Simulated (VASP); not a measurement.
Input:

```yaml
crystal:
  lattice:
    - [1.59122, -2.75608, 0.00000]
    - [1.59122, 2.75608, 0.00000]
    - [0.00000, 0.00000, 5.18010]
  atoms:
    - { symbol: Ga, position: [0.66667, 0.33333, 0.50003] }
    - { symbol: Ga, position: [0.33333, 0.66667, 0.00003] }
    - { symbol: N, position: [0.66667, 0.33333, 0.87697] }
    - { symbol: N, position: [0.33333, 0.66667, 0.37697] }
```

Calculation: PBEsol GGA, VASP's PBE PAW potentials (set 64) (plane waves; VASP). Run with 600 eV cut-off, 8×8×4 Γ-centred mesh, Gaussian smearing of 0.050 eV, potentials Ga_d N.

Each relaxation starts from this cell; other phases were not tried.

The cell is relaxed at 2 GPa. What happens?

The volume per atom goes from 11.36 to 11.23 Å³ (-1.1 %), and the cell becomes a = b = 3.1700 Å, c = 5.1632 Å, α = β = 90.00°, γ = 120.00°, space group P6_3mc.

The cell is relaxed at 15 GPa. What happens?

The volume per atom goes from 11.36 to 10.60 Å³ (-6.7 %), and the cell becomes a = b = 3.109 Å, c = 5.063 Å, α = β = 90.00°, γ = 120.00°, space group P6_3mc.

Failed runs are left out, and for metals the shear rows, which the mesh's noise covers.

The compound is GaN in the wurtzite structure.
